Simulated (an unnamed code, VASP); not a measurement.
# Cross-check of Hf2Sc (Hf-Sc-Hf stack, (111) layers) between VASP and the unnamed code, part 2 of 2

Aim: how closely do two programs agree when they are given the same cell, functional and k mesh? The cell is taken from a series of runs on this material, whose earlier steps may have relaxed, scaled, displaced or heated it; both programs get it as it stands.

VASP 6.6.1 and the unnamed code.

So far: Set-up; the unnamed code: zone-centre phonons, PBE.

## (3) VASP: zone-centre phonons, PBE

Level of this step: PBE; plane waves and PAW (Hf_pv, Sc_sv) (VASP).

The same cell, functional, mesh and smearing now go to VASP, with its own data sets.

Lines of VASP's logs that name or quote its potential files are left out.

File INCAR:

```
SYSTEM = Hf2Sc
PREC = Accurate
ENCUT = 500
EDIFF = 1E-08
NELM = 120
ISMEAR = 1
SIGMA = 0.2
LREAL = .FALSE.
ALGO = Normal
GGA = PE
NBANDS = 21
LASPH = .TRUE.
LORBIT = 11
LWAVE = .FALSE.
LCHARG = .FALSE.
ISIF = 2
IBRION = 8
GGA_COMPAT = .FALSE.
NELMDL = -8
KPAR = 2
```

File POSCAR:

```
Hf2Sc
1.0
    3.0877620723      0.0000000000      0.0000000000
   -1.5438810361      2.6740803954      0.0000000000
    0.0000000000      0.0000000000     34.5236769039
Hf Sc
2 1
Direct
    1.0000000000      0.0000000000      0.1610566476
    0.6666666666      0.3333333334      0.3128743315
    0.3333333333      0.6666666667      0.2369654896
```

File KPOINTS:

```
Automatic mesh
0
Gamma
6 6 1
0 0 0
```

The projector-augmented-wave data sets are Hf_pv and Sc_sv (PBE family, release 64).

Command:

```console
$ mpirun -np 2 vasp_std
```

Numbers of over 12 decimals in the logs are rounded to 6 here.

The log of the run:

```text
[banner, memory and clock lines left out]
running    2 mpi-ranks, on    1 nodes
 distrk:  each k-point on    1 cores,    2 groups
 distr:  one band on    1 cores,    1 groups

 POSCAR found type information on POSCAR HfSc
 POSCAR found :  2 types and       3 ions
 LDA part: xc-table for (Slater+PW92), standard interpolation
 POSCAR, INCAR and KPOINTS ok, starting setup
 FFT: planning ... GRIDC
 FFT: planning ... GRID_SOFT
 FFT: planning ... GRID
 WAVECAR not read
 entering main loop
       N       E                     dE             d eps       ncg     rms          rms(c)
DAV:   1     0.207914307434E+03    0.20791E+03   -0.15711E+04   438   0.108E+03
DAV:   2    -0.997537557729E+01   -0.21789E+03   -0.21049E+03   314   0.353E+02
DAV:   3    -0.253025858687E+02   -0.15327E+02   -0.14632E+02   431   0.859E+01
DAV:   4    -0.263176947831E+02   -0.10151E+01   -0.94328E+00   400   0.174E+01
DAV:   5    -0.264141760807E+02   -0.96481E-01   -0.95636E-01   492   0.445E+00
DAV:   6    -0.264155725443E+02   -0.13965E-02   -0.13997E-02   434   0.502E-01
DAV:   7    -0.264156628852E+02   -0.90341E-04   -0.90461E-04   484   0.108E-01
DAV:   8    -0.264156649940E+02   -0.21088E-05   -0.21086E-05   426   0.121E-02    0.489E+01
DAV:   9    -0.253978114229E+02    0.10179E+01   -0.12385E+01   404   0.152E+01    0.424E+01
DAV:  10    -0.284813472128E+02   -0.30835E+01   -0.21664E+01   452   0.265E+01    0.139E+01
DAV:  11    -0.285321045608E+02   -0.50757E-01   -0.92990E+01   484   0.923E+01    0.219E+01
DAV:  12    -0.248663714900E+02    0.36657E+01   -0.56612E+00   455   0.130E+01    0.668E+00
DAV:  13    -0.242138529382E+02    0.65252E+00   -0.79343E-01   442   0.587E+00    0.468E+00
DAV:  14    -0.243264626789E+02   -0.11261E+00   -0.13280E-01   410   0.176E+00    0.581E+00
[...]
DAV:  35    -0.238277729932E+02   -0.66683E-07   -0.73193E-09   210   0.754E-04    0.398E-04
DAV:  36    -0.238277731567E+02   -0.16354E-06   -0.14334E-08   255   0.102E-03    0.228E-04
DAV:  37    -0.238277732568E+02   -0.10006E-06   -0.19866E-09   221   0.562E-04    0.120E-04
DAV:  38    -0.238277732951E+02   -0.38300E-07   -0.82574E-10   215   0.166E-04    0.108E-04
DAV:  39    -0.238277733225E+02   -0.27450E-07   -0.54278E-10   197   0.338E-04    0.738E-05
DAV:  40    -0.238277733467E+02   -0.24188E-07   -0.34610E-10   200   0.137E-04    0.490E-05
DAV:  41    -0.238277733614E+02   -0.14691E-07   -0.37548E-11   182   0.140E-04    0.311E-05
DAV:  42    -0.238277733646E+02   -0.31860E-08    0.12051E-10   192   0.112E-04
   1 F= -.23827773E+02 E0= -.23816800E+02  d E =-.329187E-01
 Linear response reoptimize wavefunctions to high precision
DAV:   1    -0.238277733646E+02    0.68212E-11    0.18606E-10   207   0.787E-05
 Linear response DOF=           4
 Linear response progress:
  Degree of freedom:   1/  4
       N       E                     dE             d eps       ncg     rms          rms(c)
RMM:   1    -0.190008300925E+00   -0.19001E+00    0.52768E+00   917   0.109E+01
RMM:   2    -0.198905621195E+00   -0.88973E-02   -0.28165E-02  1488   0.107E+00    0.438E-01
RMM:   3    -0.198633668730E+00    0.27195E-03   -0.58154E-03  1746   0.281E-01    0.732E-02
RMM:   4    -0.198338806131E+00    0.29486E-03   -0.11070E-03  1950   0.119E-01    0.193E-01
RMM:   5    -0.198310330491E+00    0.28476E-04   -0.39581E-04  1925   0.552E-02    0.152E-01
RMM:   6    -0.198108333227E+00    0.20200E-03   -0.13472E-04  1921   0.371E-02    0.882E-02
RMM:   7    -0.197839327827E+00    0.26901E-03   -0.84084E-05  1881   0.412E-02    0.506E-02
RMM:   8    -0.197755238115E+00    0.84090E-04   -0.45934E-05  1801   0.265E-02    0.335E-02
RMM:   9    -0.197760824649E+00   -0.55865E-05   -0.40962E-05  2039   0.115E-02    0.177E-02
RMM:  10    -0.197761854463E+00   -0.10298E-05   -0.52289E-05  2034   0.627E-03    0.160E-02
RMM:  11    -0.197761699251E+00    0.15521E-06   -0.36202E-05  1956   0.450E-03    0.141E-02
RMM:  12    -0.197756380221E+00    0.53190E-05   -0.26975E-05  1936   0.439E-03    0.106E-02
RMM:  13    -0.197762416389E+00   -0.60362E-05   -0.17662E-05  1851   0.349E-03    0.233E-03
RMM:  14    -0.197762942276E+00   -0.52589E-06   -0.11518E-05  1975   0.178E-03    0.157E-03
[...]
RMM:  21    -0.197765314289E+00   -0.10505E-07   -0.11935E-06  1942   0.277E-04    0.194E-04
RMM:  22    -0.197765264336E+00    0.49953E-07   -0.75115E-07  1936   0.238E-04    0.865E-05
RMM:  23    -0.197765251965E+00    0.12371E-07   -0.48642E-07  1953   0.156E-04    0.707E-05
RMM:  24    -0.197765246536E+00    0.54289E-08   -0.45678E-07  1967   0.120E-04    0.537E-05
RMM:  25    -0.197765236827E+00    0.97087E-08   -0.25668E-07  1971   0.105E-04    0.234E-05
RMM:  26    -0.197765221327E+00    0.15500E-07   -0.24743E-07  1959   0.757E-05    0.161E-05
RMM:  27    -0.197765226104E+00   -0.47771E-08   -0.10848E-07  1902   0.608E-05    0.153E-05
RMM:  28    -0.197765227754E+00   -0.16495E-08   -0.52195E-08  1938   0.507E-05    0.100E-05
 first order change of Fermi-energy  -0.49624E-03
 force on displaced ion       1 direction 1 :  -0.828  -0.000  -0.003
 Linear response progress:
  Degree of freedom:   2/  4
       N       E                     dE             d eps       ncg     rms          rms(c)
RMM:   1    -0.291415624916E+00   -0.29142E+00    0.48093E+00   321   0.107E+01
[...]
RMM:   5    -0.309303251592E+00   -0.30394E-02   -0.44654E-03   594   0.281E-01    0.179E+00
RMM:   6    -0.303945589229E+00    0.53577E-02   -0.76389E-04   478   0.193E-01    0.204E-01
RMM:   7    -0.304017914215E+00   -0.72325E-04   -0.70827E-04   637   0.765E-02    0.210E-01
RMM:   8    -0.304078783077E+00   -0.60869E-04   -0.14200E-04   499   0.876E-02    0.396E-01
RMM:   9    -0.303804692341E+00    0.27409E-03   -0.69001E-05   607   0.360E-02    0.105E-01
RMM:  10    -0.303790356370E+00    0.14336E-04   -0.19285E-05   677   0.119E-02    0.582E-02
RMM:  11    -0.303800472202E+00   -0.10116E-04   -0.11440E-05   660   0.813E-03    0.445E-02
RMM:  12    -0.303768465299E+00    0.32007E-04   -0.32650E-06   613   0.899E-03    0.214E-02
RMM:  13    -0.303761862097E+00    0.66032E-05   -0.42633E-07   606   0.529E-03    0.699E-03
RMM:  14    -0.303761812124E+00    0.49973E-07   -0.21782E-07   672   0.215E-03    0.655E-03
[...]
RMM:  18    -0.303763557097E+00   -0.57624E-07    0.18939E-07   608   0.475E-04    0.415E-04
RMM:  19    -0.303763385998E+00    0.17110E-06    0.39562E-07   668   0.260E-04    0.140E-04
RMM:  20    -0.303763496120E+00   -0.11012E-06    0.23357E-07   668   0.193E-04    0.129E-04
RMM:  21    -0.303763601692E+00   -0.10557E-06    0.16878E-07   641   0.171E-04    0.182E-04
RMM:  22    -0.303763639111E+00   -0.37419E-07    0.12792E-07   677   0.117E-04    0.868E-05
RMM:  23    -0.303763653642E+00   -0.14531E-07    0.11305E-07   699   0.795E-05    0.339E-05
RMM:  24    -0.303763633203E+00    0.20439E-07    0.84377E-08   665   0.602E-05    0.747E-06
RMM:  25    -0.303763627158E+00    0.60447E-08    0.67119E-08   677   0.440E-05    0.130E-05
 first order change of Fermi-energy  -0.39026E+00
 force on displaced ion       1 direction 3 :  -0.000   0.000  -2.093
 Linear response progress:
  Degree of freedom:   3/  4
       N       E                     dE             d eps       ncg     rms          rms(c)
RMM:   1    -0.726331831831E+00   -0.72633E+00   -0.66863E+01   572   0.135E+02
RMM:   2    -0.723333509873E+00    0.29983E-02   -0.17496E-01   878   0.290E+00    0.148E-01
RMM:   3    -0.722720906742E+00    0.61260E-03   -0.14300E-02  1008   0.651E-01    0.494E-02
RMM:   4    -0.722118249603E+00    0.60266E-03   -0.15895E-03  1200   0.187E-01    0.308E-02
RMM:   5    -0.721797242657E+00    0.32101E-03   -0.20583E-04  1218   0.664E-02    0.112E-02
RMM:   6    -0.721843257203E+00   -0.46015E-04   -0.29799E-05  1075   0.229E-02    0.125E-02
RMM:   7    -0.721892105501E+00   -0.48848E-04   -0.10755E-05  1101   0.121E-02    0.273E-03
RMM:   8    -0.721975438606E+00   -0.83333E-04   -0.43000E-06  1166   0.849E-03    0.214E-03
RMM:   9    -0.721980733349E+00   -0.52947E-05   -0.16155E-06  1099   0.425E-03    0.711E-04
RMM:  10    -0.721974516400E+00    0.62169E-05   -0.12251E-06  1255   0.208E-03    0.687E-04
RMM:  11    -0.721973436841E+00    0.10796E-05   -0.45165E-07  1184   0.114E-03    0.311E-04
RMM:  12    -0.721977492187E+00   -0.40553E-05   -0.24730E-07  1138   0.987E-04    0.157E-04
RMM:  13    -0.721977066804E+00    0.42538E-06   -0.26374E-07  1157   0.544E-04    0.390E-05
RMM:  14    -0.721977235252E+00   -0.16845E-06   -0.37625E-07  1250   0.356E-04    0.572E-05
RMM:  15    -0.721977150448E+00    0.84804E-07   -0.27674E-07  1169   0.251E-04    0.840E-05
RMM:  16    -0.721976880861E+00    0.26959E-06   -0.26447E-07  1058   0.212E-04    0.114E-04
RMM:  17    -0.721976884736E+00   -0.38751E-08   -0.23129E-07  1198   0.145E-04    0.123E-04
RMM:  18    -0.721976978318E+00   -0.93582E-07   -0.19562E-07  1075   0.131E-04    0.106E-04
RMM:  19    -0.721976965012E+00    0.13307E-07   -0.14071E-07  1092   0.878E-05    0.954E-05
RMM:  20    -0.721976949460E+00    0.15551E-07   -0.97397E-08  1093   0.714E-05    0.115E-04
RMM:  21    -0.721976946930E+00    0.25301E-08   -0.90676E-08  1107   0.645E-05    0.947E-05
 first order change of Fermi-energy  -0.16533E-02
 force on displaced ion       3 direction 1 :  -1.879   0.000   0.000
 Linear response progress:
  Degree of freedom:   4/  4
       N       E                     dE             d eps       ncg     rms          rms(c)
RMM:   1    -0.902786347010E+00   -0.90279E+00   -0.68157E+01   335   0.137E+02
RMM:   2    -0.903119621177E+00   -0.33327E-03   -0.20881E-01   458   0.297E+00    0.634E-01
RMM:   3    -0.101731797965E+01   -0.11420E+00   -0.11764E-02   460   0.938E-01    0.883E+00
RMM:   4    -0.906733953205E+00    0.11058E+00   -0.82979E-05   430   0.548E-01    0.224E+00
RMM:   5    -0.899579947786E+00    0.71540E-02   -0.29916E-03   541   0.278E-01    0.185E-01
RMM:   6    -0.899437483209E+00    0.14246E-03   -0.71031E-04   650   0.100E-01    0.105E-01
RMM:   7    -0.899403600960E+00    0.33882E-04   -0.20406E-04   624   0.373E-02    0.102E-01
RMM:   8    -0.899323913746E+00    0.79687E-04    0.88136E-05   521   0.244E-02    0.486E-02
RMM:   9    -0.899283629803E+00    0.40284E-04   -0.99834E-05   570   0.360E-02    0.100E-01
RMM:  10    -0.899267428874E+00    0.16201E-04   -0.24954E-05   521   0.154E-02    0.224E-02
RMM:  11    -0.899273095222E+00   -0.56663E-05   -0.20891E-06   666   0.623E-03    0.188E-02
RMM:  12    -0.899284859165E+00   -0.11764E-04   -0.28240E-06   658   0.303E-03    0.162E-02
RMM:  13    -0.899293102883E+00   -0.82437E-05   -0.62371E-06   514   0.278E-03    0.359E-03
RMM:  14    -0.899295087032E+00   -0.19841E-05    0.71350E-07   609   0.125E-03    0.702E-04
RMM:  15    -0.899296405913E+00   -0.13189E-05   -0.38383E-07   684   0.691E-04    0.484E-04
RMM:  16    -0.899296807131E+00   -0.40122E-06   -0.61376E-07   577   0.449E-04    0.339E-04
RMM:  17    -0.899297123500E+00   -0.31637E-06   -0.34967E-07   575   0.348E-04    0.602E-05
RMM:  18    -0.899297031518E+00    0.91982E-07   -0.16488E-07   638   0.246E-04    0.649E-05
RMM:  19    -0.899297045064E+00   -0.13546E-07    0.11473E-07   567   0.198E-04    0.420E-05
RMM:  20    -0.899296996292E+00    0.48772E-07   -0.65310E-08   638   0.140E-04    0.350E-05
RMM:  21    -0.899297027983E+00   -0.31691E-07   -0.22950E-08   613   0.112E-04    0.879E-06
RMM:  22    -0.899297047539E+00   -0.19556E-07   -0.28206E-09   609   0.743E-05    0.617E-06
RMM:  23    -0.899297059632E+00   -0.12094E-07   -0.94687E-09   617   0.535E-05    0.149E-05
RMM:  24    -0.899297062909E+00   -0.32770E-08   -0.65374E-10   584   0.398E-05    0.189E-05
 first order change of Fermi-energy  -0.12414E-01
 force on displaced ion       3 direction 3 :   0.000   0.000  -1.938
 Linear response finished
```

Hardware: 2 MPI ranks of Intel Xeon 6975P-C (Granite Rapids), shared host.

From OUTCAR (step 3):

```text
ion  position               nearest neighbor table
   1  0.000  0.000  0.161-   3 3.17   3 3.17   3 3.17
   2  0.667  0.333  0.313-   3 3.17   3 3.17   3 3.17
   3  0.333  0.667  0.237-   2 3.17   2 3.17   2 3.17   1 3.17   1 3.17   1 3.17

  LATTYP: Found a hexagonal cell.
 ALAT       =     3.0877620723
 C/A-ratio  =    11.1808086554

 Subroutine GETGRP returns: Found 12 space group operations
 (whereof  6 operations were pure point group operations)

The static configuration has the point symmetry C_3v.
 The point group associated with its full space group is D_3d.

 Found      7 irreducible k-points:

   k-points           NKPTS =      7   k-points in BZ     NKDIM =      7   number of bands    NBANDS=     21

   dimension x,y,z NGX =    24 NGY =   24 NGZ =  252
   dimension x,y,z NGXF=    48 NGYF=   48 NGZF=  504

   ENCUT  =  500.0 eV  36.75 Ry    6.06 a.u.   5.63  5.63 62.94*2*pi/ulx,y,z

   NELECT =      31.0000    total number of electrons

 k-points in reciprocal lattice and weights: Automatic mesh
   0.00000000  0.00000000  0.00000000       0.028
   0.16666667 -0.00000000  0.00000000       0.167
   0.33333333  0.00000000  0.00000000       0.167
   0.50000000 -0.00000000  0.00000000       0.083
   0.16666667  0.16666667  0.00000000       0.167
   0.33333333  0.16666667  0.00000000       0.333
   0.33333333  0.33333333  0.00000000       0.056

 average (electrostatic) potential at core
       1 -44.5998       2 -44.5998       3 -52.6159

  Total       -0.2581815     -0.2581815      0.0736149     -0.0000000      0.0000000      0.0000000
  in kB       -1.4511099     -1.4511099      0.4137527     -0.0000000      0.0000000      0.0000000
  external PRESSURE =      -0.8294891 kB  Pullay stress =       0.0000000 kB

  energy-cutoff  :      500.00
  volume of cell :      285.06
      direct lattice vectors                 reciprocal lattice vectors
     3.087762072  0.000000000  0.000000000     0.323859150  0.186980167  0.000000000
    -1.543881036  2.674080395  0.000000000     0.000000000  0.373960335  0.000000000
     0.000000000  0.000000000 34.523676904     0.000000000  0.000000000  0.028965629

 POSITION                                       TOTAL-FORCE (eV/Angst)
 -----------------------------------------------------------------------------------
      0.00000      0.00000      5.56027        -0.000000     -0.000000     -0.018144
      1.54388      0.89136     10.80157         0.000000      0.000000      0.018144
     -0.00000      1.78272      8.18092        -0.000000      0.000000      0.000000
 -----------------------------------------------------------------------------------
    total drift:                                0.000000     -0.000000     -0.000002

 Eigenvectors and eigenvalues of the dynamical matrix
 ----------------------------------------------------

   1 f  =    3.437109 THz    21.595990 2PiTHz  114.649601 cm-1    14.214732 meV
             X         Y         Z           dx          dy          dz
      0.000000  0.000000  5.560268     0.000000   -0.000000   -0.232458
      1.543881  0.891360 10.801572     0.000000   -0.000000   -0.232458
     -0.000000  1.782720  8.180920    -0.000000    0.000000    0.944419

   2 f  =    3.393392 THz    21.321311 2PiTHz  113.191373 cm-1    14.033935 meV
             X         Y         Z           dx          dy          dz
      0.000000  0.000000  5.560268     0.221195    0.086819    0.000000
      1.543881  0.891360 10.801572     0.221195    0.086819   -0.000000
     -0.000000  1.782720  8.180920    -0.876729   -0.344116    0.000000

   3 f  =    3.393392 THz    21.321311 2PiTHz  113.191373 cm-1    14.033935 meV
             X         Y         Z           dx          dy          dz
      0.000000  0.000000  5.560268     0.086819   -0.221195    0.000000
      1.543881  0.891360 10.801572     0.086819   -0.221195   -0.000000
     -0.000000  1.782720  8.180920    -0.344116    0.876729   -0.000000

   4 f  =    2.111000 THz    13.263802 2PiTHz   70.415371 cm-1     8.730389 meV
             X         Y         Z           dx          dy          dz
      0.000000  0.000000  5.560268     0.000000   -0.000000   -0.707107
      1.543881  0.891360 10.801572     0.000000    0.000000    0.707107
     -0.000000  1.782720  8.180920    -0.000000    0.000000   -0.000000

   5 f  =    0.983289 THz     6.178188 2PiTHz   32.798996 cm-1     4.066555 meV
             X         Y         Z           dx          dy          dz
      0.000000  0.000000  5.560268    -0.658220   -0.258352    0.000000
      1.543881  0.891360 10.801572     0.658220    0.258352   -0.000000
     -0.000000  1.782720  8.180920     0.000000   -0.000000    0.000000

   6 f  =    0.983289 THz     6.178188 2PiTHz   32.798996 cm-1     4.066555 meV
             X         Y         Z           dx          dy          dz
      0.000000  0.000000  5.560268    -0.258352    0.658220   -0.000000
      1.543881  0.891360 10.801572     0.258352   -0.658220    0.000000
     -0.000000  1.782720  8.180920    -0.000000   -0.000000    0.000000

   7 f/i=    0.005806 THz     0.036478 2PiTHz    0.193655 cm-1     0.024010 meV
             X         Y         Z           dx          dy          dz
      0.000000  0.000000  5.560268    -0.486314    0.455010   -0.000000
      1.543881  0.891360 10.801572    -0.486314    0.455010   -0.000000
     -0.000000  1.782720  8.180920    -0.245389    0.229594   -0.000000

   8 f/i=    0.005806 THz     0.036478 2PiTHz    0.193655 cm-1     0.024010 meV
             X         Y         Z           dx          dy          dz
      0.000000  0.000000  5.560268    -0.455010   -0.486314    0.000000
      1.543881  0.891360 10.801572    -0.455010   -0.486314    0.000000
     -0.000000  1.782720  8.180920    -0.229594   -0.245389    0.000000

   9 f/i=    0.020740 THz     0.130315 2PiTHz    0.691821 cm-1     0.085775 meV
             X         Y         Z           dx          dy          dz
      0.000000  0.000000  5.560268    -0.000000    0.000000    0.667805
      1.543881  0.891360 10.801572    -0.000000    0.000000    0.667805
     -0.000000  1.782720  8.180920    -0.000000    0.000000    0.328745

 ELASTIC MODULI CONTR FROM IONIC RELAXATION (kBar)
 Direction    XX          YY          ZZ          XY          YZ          ZX
 --------------------------------------------------------------------------------
 XX         -55.3184     11.3460    -74.5366     -0.0000     43.5628      0.0000
 YY          11.3460    -55.3184    -74.5366     -0.0000    -43.5628     -0.0000
 ZZ         -74.5366    -74.5366   -252.6902     -0.0000      0.0000      0.0000
 XY          -0.0000     -0.0000     -0.0000    -33.3322     -0.0000     27.9056
 YZ          43.5628    -43.5628      0.0000     -0.0000    -56.9335     -0.0000
 ZX           0.0000     -0.0000      0.0000     27.9056     -0.0000    -23.3624
 --------------------------------------------------------------------------------
```

This run has no spin polarisation. Its electron count is odd, so without a moment it is a metal by construction. Energies printed during the response cycles are not total energies of the cell. Harder data sets than Hf_pv exist (the GW ones), and pressures, volumes and forces can shift noticeably with them.

## (4) Side by side

Known differences besides the potentials themselves: the unnamed code cuts the interaction across the vacuum, VASP repeats the sheet without a dipole correction; VASP's run holds the zone centre alone; the data sets hold 63 valence electrons in the unnamed code (on its PAW soft_1 files) and 31 in VASP; the cutoff is 420 eV in the unnamed code and 500 eV in VASP. Total energies have different zeros and are not compared.

Compared:

| quantity | unnamed code | VASP | difference |
| --- | --- | --- | --- |
| optical mode 1 to 2 (cm⁻¹) | 32.8 | 32.8 | 0.0 |
| optical mode 3 (cm⁻¹) | 70.6 | 70.4 | +0.22 % |
| optical mode 4 to 5 (cm⁻¹) | 113.9 | 113.2 | +0.60 % |
| optical mode 6 (cm⁻¹) | 114.2 | 114.6 | -0.43 % |

Modes are paired by rising frequency, not by their patterns, so a pair may set unlike modes beside each other; they are those without the splitting of longitudinal modes. Where the cell holds vacuum, a pressure given here is an average over it and none of the material.

## (5) Results

```yaml
r_m_s_difference_of_the_optical_zone_centre_modes_each_program_s_sorted_by_frequency_zone_centre_phonons_pbe: 0.44 cm⁻¹
difference_in_optical_mode_4_to_5_zone_centre_phonons_pbe: +0.6 %
```

In words: The r.m.s. difference of the optical zone-centre modes, each program's sorted by frequency is 0.44 cm⁻¹ (zone-centre phonons, PBE). The data sets hold unlike numbers of valence electrons (63 in the unnamed code and 31 in VASP), so part of the differences may come from the potentials. Among the rows given in per cent, the largest difference of the zone-centre phonons, PBE pair is in optical mode 4 to 5, +0.6 %. Such differences can come from data sets, numerical settings and the points named under the comparisons, not from the functional's error against experiment.

[Lines on the potential files, build, host, timing and source positions are cut from VASP's logs without a mark.]

[Logs are printed without paths, hosts, clocks, repeated set-up lines and the standing remarks that a program may print on its own settings, such as how far it seeks lower states.]

[Hosts, paths, dates, database ids (printed as entryN), source tags and the programs' standing remarks are cut or masked in the printed files.]

[VASP runs that did not converge can be left out without a line of their own.]
